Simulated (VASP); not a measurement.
# MgCd2Te3 (R-3m) in VASP: a series of runs, part 2 of 2

VASP 6.6.1.

## (3) Relaxation of cell and atoms, PBE

This run uses another cell than the first one, of 28.01 Å³/atom, 1.003 times its volume.

INCAR

```
PREC = Normal
ENCUT = 520
EDIFF = 1E-4
ISMEAR = 0
SIGMA = 0.15
LREAL = False
LASPH = True
NELM = 60
ALGO = Fast
ISIF = 3
LWAVE = False
LCHARG = False
GGA = PE
IBRION = 2
NSW = 24
EDIFFG = -0.08
```

KPOINTS

```
Automatic mesh
0
Gamma
  3 3 2
```

POSCAR

```
MgCd2Te3
1.0
    5.4983758700      0.0000000000      0.0000000000
   -2.7491879300      4.7617331800      0.0000000000
    0.0000000000      0.0000000000      6.4179813400
Mg Cd Te
1 2 3
Direct
    0.0000000000      0.0000000000      0.9797591100
    0.3333333300      0.6666666700      0.9195613900
    0.6666666700      0.3333333300      0.9195613900
    0.5000000000      0.0000000000      0.3221770700
    0.0000000000      0.5000000000      0.3221770700
    0.5000000000      0.5000000000      0.3221770700
```

Potentials or basis: VASP PAW PBE potentials, release 64 (Mg, Cd, Te).

Run with:

```bash
$ cat potpaw_PBE.64/Mg/POTCAR potpaw_PBE.64/Cd/POTCAR potpaw_PBE.64/Te/POTCAR > POTCAR
$ mpirun -np 1 vasp_std > vasp.out
```

OUTCAR:

```text
PREC = Normal
   ENCUT = 520
   EDIFF = 1E-4
   ISMEAR = 0
   LREAL = False
   LASPH = True
   NELM = 60
   ISIF = 3
   GGA = PE
   IBRION = 2
   NSW = 24
   EDIFFG = -0.08

 ion  position               nearest neighbor table
   1  0.000  0.000  0.980-   2 3.20   3 3.20   2 3.20   3 3.20   3 3.20   2 3.20   5 3.52   5 3.52
                             6 3.52   6 3.52   4 3.52   4 3.52
   2  0.333  0.667  0.920-   4 3.03   5 3.03   6 3.03   3 3.17   3 3.17   3 3.17   1 3.20   1 3.20
                             1 3.20
   3  0.667  0.333  0.920-   4 3.03   5 3.03   6 3.03   2 3.17   2 3.17   2 3.17   1 3.20   1 3.20
                             1 3.20
   4  0.500  0.000  0.322-   6 2.75   6 2.75   5 2.75   5 2.75   2 3.03   3 3.03   1 3.52   1 3.52

   5  0.000  0.500  0.322-   4 2.75   4 2.75   6 2.75   6 2.75   2 3.03   3 3.03   1 3.52   1 3.52

   6  0.500  0.500  0.322-   4 2.75   4 2.75   5 2.75   5 2.75   2 3.03   3 3.03   1 3.52   1 3.52

  LATTYP: Found a hexagonal cell.
 ALAT       =     5.4983758700
 C/A-ratio  =     1.1672503830

  Lattice vectors:

 A1 = (   5.4983758700,   0.0000000000,   0.0000000000)
 A2 = (  -2.7491879300,   4.7617331800,   0.0000000000)
 A3 = (   0.0000000000,   0.0000000000,   6.4179813400)

Analysis of symmetry for initial positions (statically):
=====================================================================
 Subroutine PRICEL returns:
 Original cell was already a primitive cell.

 Routine SETGRP: Setting up the symmetry group for a
 hexagonal supercell.

 Subroutine GETGRP returns: Found 12 space group operations
 (whereof 12 operations were pure point group operations)
 out of a pool of 24 trial point group operations.

The static configuration has the point symmetry C_6v.

Analysis of symmetry for dynamics (positions and initial velocities):
=====================================================================
 Subroutine PRICEL returns:
 Original cell was already a primitive cell.

 Routine SETGRP: Setting up the symmetry group for a
 hexagonal supercell.

 Subroutine GETGRP returns: Found 12 space group operations
 (whereof 12 operations were pure point group operations)
 out of a pool of 24 trial point group operations.

The dynamic configuration has the point symmetry C_6v.

 Subroutine INISYM returns: Found 12 space group operations
 (whereof 12 operations are pure point group operations),
 and found     1 'primitive' translations

----------------------------------------------------------------------------------------

                                     Primitive cell

  volume of cell :     168.0343

  direct lattice vectors                    reciprocal lattice vectors
     5.498375870  0.000000000  0.000000000     0.181871888  0.105003783  0.000000000
    -2.749187930  4.761733180  0.000000000     0.000000000  0.210007567  0.000000000
     0.000000000  0.000000000  6.417981340     0.000000000  0.000000000  0.155812232

  length of vectors
     5.498375870  5.498375865  6.417981340     0.210007567  0.210007567  0.155812232

  position of ions in fractional coordinates (direct lattice)
     0.000000000  0.000000000  0.979759110
     0.333333330  0.666666670  0.919561390
     0.666666670  0.333333330  0.919561390
     0.500000000  0.000000000  0.322177070
     0.000000000  0.500000000  0.322177070
     0.500000000  0.500000000  0.322177070

  ion indices of the primitive-cell ions
   primitive index   ion index
[... 39 lines left out ...]
  0.333333  0.000000  0.500000      6.000000
  0.333333  0.333333  0.500000      2.000000
   k-points           NKPTS =      6   k-points in BZ     NKDIM =      6   number of bands    NBANDS=     26
   number of dos      NEDOS =    301   number of ions     NIONS =      6
   total plane-waves  NPLWV =  36864
   dimension x,y,z NGX =    32 NGY =   32 NGZ =   36
   dimension x,y,z NGXF=    64 NGYF=   64 NGZF=   72
   ions per type =               1   2   3
   NGX,Y,Z   is equivalent  to a cutoff of   9.68,  9.68,  9.33 a.u.
   NGXF,Y,Z  is equivalent  to a cutoff of  19.35, 19.35, 18.65 a.u.
 SYSTEM =  unknown system
   PREC   = normal    normal or accurate (medium, high low for compatibility)
   ISTART =      0    job   : 0-new  1-cont  2-samecut
   ICHARG =      2    charge: 1-file 2-atom 10-const
   ISPIN  =      1    spin polarized calculation?
   LNONCOLLINEAR =      F non collinear calculations
   LSORBIT =      F    spin-orbit coupling
   LASPH  =      T    aspherical Exc in radial PAW
   ENCUT  =  520.0 eV  38.22 Ry    6.18 a.u.  10.22 10.22 11.93*2*pi/ulx,y,z
   NELM   =     60;   NELMIN=  2; NELMDL= -5     # of ELM steps
   EDIFF  = 0.1E-03   stopping-criterion for ELM
   LREAL  =      F    real-space projection
   EDIFFG = -.8E-01   stopping-criterion for IOM
   NSW    =     24    number of steps for IOM
   IBRION =      2    ionic relax: 0-MD 1-quasi-New 2-CG
   NFREE  =      1    steps in history (QN), initial steepest desc. (CG)
   ISIF   =      3    stress and relaxation
   ISYM   =      2    0-nonsym 1-usesym 2-fastsym
   POTIM  = 0.5000    time-step for ionic-motion
   TEBEG  =    0.0;   TEEND  =   0.0 temperature during run
   PSTRESS=    0.0 pullay stress
   NELECT =      44.0000    total number of electrons
   NUPDOWN=      -1.0000    fix difference up-down
   EMIN   =  10.00;   EMAX   =-10.00  energy-range for DOS
   EFERMI =   0.00;   METHOD = LEGACY
   ISMEAR =     0;   SIGMA  =   0.15  broadening in eV -4-tet -1-fermi 0-gaus
   EFERMI_NEDOS =   21; number of points for ismear=-14 and -15
   IALGO  =     68    algorithm
   IMIX   =      4    mixing-type and parameters
     AMIX     =   0.40;   BMIX     =  1.00
     AMIX_MAG =   1.60;   BMIX_MAG =  1.00
  volume/ion in A,a.u.               =      28.01       188.99
  Fermi-wavevector in a.u.,A,eV,Ry     =   1.047353  1.979210 14.924888  1.096948
  Thomas-Fermi vector in A             =   2.182230
   LORBIT       =      0    0 simple, 1 ext, 2 COOP (PROOUT), +10 PAW based schemes
   GGA     = PE    functional components
   LHFCALC =     F    Hartree Fock is set to
   AEXX    =    0.0000 exact exchange contribution
   IVDW    =     0    specifies the selected vdW correction
   LEPSILON=     F    determine dielectric tensor
   LRPA    =     F    only Hartree local field effects (RPA)
 conjugate gradient relaxation of ions
 non-spin polarized calculation
 RMM-DIIS sequential band-by-band and
 Gauss-broadening in eV      SIGMA  =   0.15
  energy-cutoff  :      520.00
  volume of cell :      168.03
 maximum number of plane-waves:      4548
   NGX = 21   NGY = 21   NGZ = 23

--------------------------------------- Ionic step        1  -------------------------------------------

 number of electron      43.9999987 magnetization

 Free energy of the ion-electron system (eV)
  ---------------------------------------------------
  ext. energy  EPLUGINS =         0.00000000
  ---------------------------------------------------
  free energy    TOTEN  =        -7.50504956 eV

  energy without entropy =       -7.42590805  energy(sigma->0) =       -7.46547881

------------------------ aborting loop because EDIFF is reached ----------------------------------------

  FORCE on cell =-STRESS in cart. coord.  units (eV):
  Direction    XX          YY          ZZ          XY          YZ          ZX
  --------------------------------------------------------------------------------------
  -------------------------------------------------------------------------------------
  Total       19.4587083     19.4587083     10.7390813      0.0000000     -0.0000000      0.0000000
  in kB      185.5353465    185.5353463    102.3952433      0.0000002     -0.0000000      0.0000000
  external PRESSURE =     157.8219787 kB  Pullay stress =       0.0000000 kB
[... 101 lines left out ...]
  FREE ENERGIE OF THE ION-ELECTRON SYSTEM (eV)
  ---------------------------------------------------
  free  energy   TOTEN  =        -9.8330957266 eV

  energy  without entropy=       -9.6998783287  energy(sigma->0) =       -9.76648703

[... ionic steps 4 to 9 ...]

--------------------------------------- Ionic step       10  -------------------------------------------

 number of electron      43.9999972 magnetization

------------------------ aborting loop because EDIFF is reached ----------------------------------------
[... 75 lines left out ...]
--------------------------------------- Ionic step       12  -------------------------------------------

 number of electron      43.9999990 magnetization

 Free energy of the ion-electron system (eV)
  ---------------------------------------------------
  ext. energy  EPLUGINS =         0.00000000
  ---------------------------------------------------
  free energy    TOTEN  =        -9.93785004 eV

  energy without entropy =       -9.80321022  energy(sigma->0) =       -9.87053013

 E-fermi :   2.5438     XC(G=0):  -8.0380

 val. band max:        2.4771501534   @ k =   0.3333   0.0000   0.5000
 cond. band min:       2.5599905935   @ k =   0.3333   0.0000   0.0000
 fundamental gap:      0.0828404400
 Fermi energy:         2.5438241401

 k-point     1 :       0.0000    0.0000    0.0000
  band No.  band energies     occupation
      1     -11.1292      2.00000
      2      -7.4593      2.00000
      3      -7.4593      2.00000
      4      -5.7400      2.00000
      5      -5.6699      2.00000
      6      -5.6699      2.00000
[... 196 lines left out ...]
  FREE ENERGIE OF THE ION-ELECTRON SYSTEM (eV)
  ---------------------------------------------------
  free  energy   TOTEN  =        -9.9378500356 eV

  energy  without entropy=       -9.8032102189  energy(sigma->0) =       -9.87053013

 reached required accuracy - stopping structural energy minimisation
```

OSZICAR:

```text
N       E                     dE             d eps       ncg     rms          rms(c)
DAV:   1     0.277332278678E+03    0.27733E+03   -0.19464E+04   312   0.146E+03
DAV:   2     0.121485782176E+02   -0.26518E+03   -0.25986E+03   342   0.319E+02
DAV:   3    -0.709513703271E+01   -0.19244E+02   -0.18978E+02   382   0.802E+01
[... 104 lines left out ...]
RMM:   2    -0.996875484887E+01    0.11163E+00   -0.38212E-01   315   0.432E+00    0.150E+00
RMM:   3    -0.994913709273E+01    0.19618E-01   -0.63359E-02   317   0.113E+00    0.919E-01
RMM:   4    -0.993937255523E+01    0.97645E-02   -0.86849E-03   314   0.407E-01    0.438E-01
RMM:   5    -0.993786074579E+01    0.15118E-02   -0.44995E-03   312   0.293E-01    0.188E-01
RMM:   6    -0.993785003560E+01    0.10710E-04   -0.51553E-04   249   0.114E-01
  12 F= -.99378500E+01 E0= -.98705301E+01  d E =-.921844E-02
```

CONTCAR:

```text
MgCd2Te3
   1.00000000000000
     5.9911189082055394    0.0000000004379470    0.0000000000000000
    -2.9955594482754155    5.1884611676869188   -0.0000000000000000
     0.0000000000000000   -0.0000000000000000    7.3537833623232078
  Mg              Cd              Te
     1     2     3
Direct
     0.0000000000000000    0.0000000000000000    0.9706612808703413
     0.3333333300000021    0.6666666699999979    0.8912937386282703
     0.6666666699999979    0.3333333300000021    0.8912937386282703
     0.5000000000000000    1.0000000000000000    0.3440547806243748
     0.0000000000000000    0.5000000000000000    0.3440547806243748
     0.5000000000000000    0.5000000000000000    0.3440547806243748

  0.00000000E+00  0.00000000E+00  0.00000000E+00
  0.00000000E+00  0.00000000E+00  0.00000000E+00
  0.00000000E+00  0.00000000E+00  0.00000000E+00
  0.00000000E+00  0.00000000E+00  0.00000000E+00
  0.00000000E+00  0.00000000E+00  0.00000000E+00
  0.00000000E+00  0.00000000E+00  0.00000000E+00
```

Run time: 2.7 min. Hardware: 1 thread of Intel Xeon Platinum 8259CL at 2.50GHz (Skylake/Cascade Lake), shared host; peak memory 0.21 GiB.

What came out:

| Property | Result |
| --- | --- |
| Free energy | -9.9379 eV |
| Relaxed volume | 38.10 Å³/atom |
| Relaxed cell | a = 5.991 Å, b = 5.991 Å, c = 7.354 Å, α = 90.00°, β = 90.00°, γ = 120.00° |
| Space group after relaxing (to 0.05 Å) | P6mm (No. 183) |
| Energy gained by relaxing | 405.5 meV/atom |
| Ionic steps | 12 |
| Pressure after relaxing | -0.1 GPa |
| Largest force after relaxing | 0.061 eV/Å |
| Band gap on the k mesh | none (metal or under the smearing width) |

Forces in eV/Å, atoms in the order of the input:
```
Mg   0.000  0.000 -0.061
Cd   0.000  0.000  0.002
Cd   0.000  0.000  0.002
Te   0.000  0.000  0.019
Te   0.000  0.000  0.019
Te   0.000  0.000  0.019
```

Stress tensor (GPa, compression positive):
```
-0.09  0.00  0.00
 0.00 -0.09  0.00
 0.00  0.00 -0.01
```

Step by step:
```csv
step,energy change (eV),largest force (eV/Å),pressure (GPa),volume (Å³)
1,0.0000,1.7257,15.78,168.03
2,-2.1629,0.0893,-2.09,244.13
3,-2.3280,0.3117,0.11,220.96
4,-2.3297,0.2937,0.02,222.46
5,-2.3295,0.2799,-0.14,223.65
6,-2.3539,0.2135,-0.14,223.69
7,-2.3965,0.1255,0.03,223.68
8,-2.4161,0.0405,0.76,223.14
9,-2.4212,0.1035,0.37,223.48
10,-2.4236,0.0891,0.53,223.37
11,-2.4278,0.0426,-0.38,232.83
12,-2.4328,0.0612,-0.06,228.59
```

Final structure:
```
Mg Cd Te
1.0
     5.99112    0.00000    0.00000
    -2.99556    5.18846    0.00000
     0.00000    0.00000    7.35378
Mg Cd Te
1 2 3
Direct
  0.00000 0.00000 0.97066
  0.33333 0.66667 0.89129
  0.66667 0.33333 0.89129
  0.50000 0.00000 0.34405
  0.00000 0.50000 0.34405
  0.50000 0.50000 0.34405
```

Caveat: the k mesh is coarse (spacing up to 0.49 Å⁻¹), so the values aren't converged; the volume moved by over 15 % at a fixed basis, so the end points are rough; the relaxation stopped at a loose force limit of 0.08 eV/Å, so its end isn't a converged minimum. Spin-orbit coupling is left out, which matters for the levels of Te.

## (4) Relaxation of cell and atoms, PBE

This run uses another cell than the first one, of 29.63 Å³/atom, 1.062 times its volume.

INCAR is that of step 3.

KPOINTS

```
Automatic mesh
0
Gamma
  3 3 3
```

POSCAR

```
MgCd2Te3
1.0
    2.6651195200      1.5387074700      7.2264952000
   -2.6651195200      1.5387074700      7.2264952000
    0.0000000000     -3.0774149500      7.2264952000
Mg Cd Te
1 2 3
Direct
    0.5000000000      0.5000000000      0.5000000000
    0.6879610500      0.6879610500      0.6879610500
    0.3120389500      0.3120389500      0.3120389500
    0.0000000000      0.0000000000      0.5000000000
    0.5000000000      0.0000000000      0.0000000000
    0.0000000000      0.5000000000      0.0000000000
```

Run with:

```bash
$ cat potpaw_PBE.64/Mg/POTCAR potpaw_PBE.64/Cd/POTCAR potpaw_PBE.64/Te/POTCAR > POTCAR
$ mpirun -np 1 vasp_std > vasp.out
```

It took 9 min on 1 thread of Intel Xeon Platinum 8259CL at 2.50GHz (Skylake/Cascade Lake), shared host; peak memory 0.36 GiB.

It converged, with:

```
Free energy                            : -11.8255 eV
Relaxed volume                         : 33.51 Å³/atom
Relaxed cell                           : a = 6.538 Å, b = 6.538 Å, c = 6.538 Å, α = 60.78°, β = 60.78°, γ = 60.78°
Space group after relaxing (to 0.05 Å) : R-3m (No. 166)
Energy gained by relaxing              : 1146.1 meV/atom
Ionic steps                            : 22
Pressure after relaxing                : -0.2 GPa
Largest force after relaxing           : 0.040 eV/Å
Band gap on the k mesh                 : none (metal or under the smearing width)
```

Forces in eV/Å, atoms in the order of the input:
```
Mg   0.000  0.000  0.000
Cd   0.000  0.000 -0.040
Cd   0.000  0.000  0.040
Te   0.000  0.000  0.000
Te   0.000  0.000  0.000
Te   0.000  0.000  0.000
```

Stress tensor (GPa, compression positive):
```
-0.25  0.00  0.00
 0.00 -0.25  0.00
 0.00  0.00 -0.12
```

The path:
| step | energy change (eV) | largest force (eV/Å) | pressure (GPa) | volume (Å³) |
| --- | --- | --- | --- | --- |
| 1 | 0.0000 | 0.4804 | 23.59 | 177.81 |
| 2 | -4.6614 | 0.1358 | -3.79 | 307.68 |
| 3 | -5.6260 | 0.0704 | -0.61 | 247.88 |
| 4 | -5.6275 | 0.0549 | -0.92 | 250.96 |
| 5 | -5.7463 | 0.0680 | -0.82 | 244.39 |
| 6 | -5.9224 | 0.1075 | -0.80 | 235.61 |
| 7 | -6.3154 | 0.2803 | -0.44 | 217.86 |
| 8 | -6.4996 | 1.0861 | 4.73 | 181.57 |
| 9 | -6.6188 | 0.6016 | 1.03 | 200.30 |
| 10 | -6.6469 | 0.8416 | 2.48 | 190.90 |
| 11 | -6.6537 | 0.7630 | 2.07 | 193.72 |
| 12 | -6.7200 | 0.7394 | 1.74 | 193.37 |
| 13 | -6.7611 | 0.6094 | 1.85 | 192.38 |
| 14 | -6.8137 | 0.4650 | 0.92 | 196.83 |
| 15 | -6.8415 | 0.3218 | -0.18 | 202.94 |
| 16 | -6.8418 | 0.2928 | -0.16 | 203.60 |
| 17 | -6.8409 | 0.2661 | -0.55 | 204.91 |
| 18 | -6.8417 | 0.3084 | -0.53 | 204.00 |
| 19 | -6.8502 | 0.2131 | -0.41 | 203.58 |
| 20 | -6.8683 | 0.0846 | -0.28 | 202.35 |
| 21 | -6.8746 | 0.1314 | 0.00 | 199.87 |
| 22 | -6.8768 | 0.0400 | -0.20 | 201.04 |

Final structure:
```
CELL_PARAMETERS angstrom
3.30708 1.90935 5.30630
-3.30708 1.90935 5.30630
0.00000 -3.81869 5.30630
ATOMIC_POSITIONS crystal
Mg 0.50000 0.50000 0.50000
Cd 0.67646 0.67646 0.67646
Cd 0.32354 0.32354 0.32354
Te 0.00000 0.00000 0.50000
Te 0.50000 0.00000 0.00000
Te 0.00000 0.50000 0.00000
```

Levels at points of the mesh, in eV from the Fermi level:
| k point | band 18 | band 19 | band 20 | band 21 | band 22 | band 23 | band 24 | band 25 | band 26 |
| --- | --- | --- | --- | --- | --- | --- | --- | --- | --- |
| (0.00, 0.00, 0.00) | -2.92 | -0.93 | -0.93 | -0.29 | 0.00 | 1.49 | 1.86 | 1.86 | 2.23 |

Caveat: the k mesh is coarse (spacing up to 0.46 Å⁻¹), so the values aren't converged; the relaxation stopped at a loose force limit of 0.08 eV/Å, so its end isn't a converged minimum.
